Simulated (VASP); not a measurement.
Calculation: PBE GGA, VASP's PBE PAW potentials (set 64) (plane waves; VASP).

The input files of a VASP run:

KPOINTS:
```
Automatic mesh
0
Gamma
4 4 1
0 0 0
```

**INCAR**
```
LREAL=.False.   # projection in real space or not
EDIFF=1E-6   # SCF stop (eV)
LASPH=.True.   # aspherical one-centre terms
DIPOL=0.5 0.5 0.5
ISMEAR=0   # Gaussian
PREC=Normal
GGA=PE
SYSTEM=RbCl(100) slab
LCHARG=.False.
NELMIN=4
NELM=100   # most electronic steps
ENCUT=400   # plane-wave cut-off (eV)
LORBIT=11
LVHAR=.True.
LDIPOL=.True.
ALGO=Normal   # blocked Davidson
LMAXMIX=4   # l cut-off of mixed one-centre charges
LWAVE=.False.
SIGMA=0.05
IDIPOL=3
```

POSCAR:
```
RbCl(100) slab
1
    4.7372197616     0.0000000000     0.0000000000
    0.0000000000     4.7372197616     0.0000000000
    0.0000000000     0.0000000000    28.6711591559
Rb Cl
4 4
Direct
  0.0000000000   0.5000000000   0.3250537660
  0.5000000000   0.0000000000   0.4414783712
  0.0000000000   0.5000000000   0.5585216288
  0.5000000000   0.0000000000   0.6749462340
  0.0000000000   0.5000000000   0.4413702596
  0.5000000000   0.0000000000   0.3246895930
  0.0000000000   0.5000000000   0.6753104070
  0.5000000000   0.0000000000   0.5586297404
```

POTCAR, in this order: Rb_sv Cl (PBE.64 set). Program: vasp_std. Read from the step before: WAVECAR.

What VASP printed:

File OSZICAR:
```
       N       E                     dE             d eps       ncg     rms          rms(c)
DAV:   1    -0.264090179807E+02   -0.26409E+02   -0.88122E-05   490   0.552E-02    0.104E-02
DAV:   2    -0.264090170766E+02    0.90411E-06   -0.27695E-05   474   0.203E-02    0.576E-03
DAV:   3    -0.264090154290E+02    0.16476E-05   -0.28132E-06   408   0.793E-03    0.316E-03
DAV:   4    -0.264090137084E+02    0.17207E-05   -0.24392E-06   392   0.908E-03    0.143E-03
DAV:   5    -0.264090133675E+02    0.34088E-06   -0.10221E-06   362   0.434E-03
   1 F= -.26409013E+02 E0= -.26409013E+02  d E =-.156071E-20
```

### OUTCAR
```
------------------------ aborting loop because EDIFF is reached ----------------------------------------
  FORCE on cell =-STRESS in cart. coord.  units (eV):
  Direction    XX          YY          ZZ          XY          YZ          ZX
  --------------------------------------------------------------------------------------
  Total       -0.7954699     -0.7954699     -0.2473506      0.0000000      0.0000000      0.0000000
  in kB       -1.9808064     -1.9808064     -0.6159297      0.0000000      0.0000000      0.0000000
  external PRESSURE =      -1.5258475 kB  Pullay stress =       0.0000000 kB
  volume of cell :      643.42
      direct lattice vectors                 reciprocal lattice vectors
     4.737219762  0.000000000  0.000000000     0.211094281  0.000000000  0.000000000
     0.000000000  4.737219762  0.000000000     0.000000000  0.211094281  0.000000000
     0.000000000  0.000000000 28.671159156     0.000000000  0.000000000  0.034878255
 POSITION                                       TOTAL-FORCE (eV/Angst)
 -----------------------------------------------------------------------------------
      0.00000      2.36861      9.31967        -0.000000     -0.000000      0.026416
      2.36861      0.00000     12.65770        -0.000000     -0.000000     -0.013832
      0.00000      2.36861     16.01346        -0.000000     -0.000000      0.013832
      2.36861      0.00000     19.35149         0.000000     -0.000000     -0.026416
      0.00000      2.36861     12.65460         0.000000      0.000000     -0.013289
      2.36861      0.00000      9.30923         0.000000     -0.000000      0.000476
      0.00000      2.36861     19.36193        -0.000000     -0.000000     -0.000476
      2.36861      0.00000     16.01656        -0.000000     -0.000000      0.013289
 -----------------------------------------------------------------------------------
    total drift:                                0.000000      0.000000      0.000000
  FREE ENERGIE OF THE ION-ELECTRON SYSTEM (eV)
  ---------------------------------------------------
  free  energy   TOTEN  =       -26.4090133675 eV

  energy  without entropy=      -26.4090133675  energy(sigma->0) =      -26.40901337

 total charge

# of ion       s       p       d       tot
------------------------------------------
    1        1.937   5.355   0.018   7.310
    2        1.938   5.357   0.020   7.315
    3        1.938   5.357   0.020   7.315
    4        1.937   5.355   0.018   7.310
    5        1.589   3.555   0.000   5.143
    6        1.588   3.546   0.000   5.135
    7        1.588   3.546   0.000   5.135
    8        1.589   3.555   0.000   5.143
--------------------------------------------------
tot         14.106  35.625   0.075  49.806
```
(Selected blocks of OUTCAR.)

The cell is a thin slab with vacuum, built from RbCl (rock salt): (100) face.
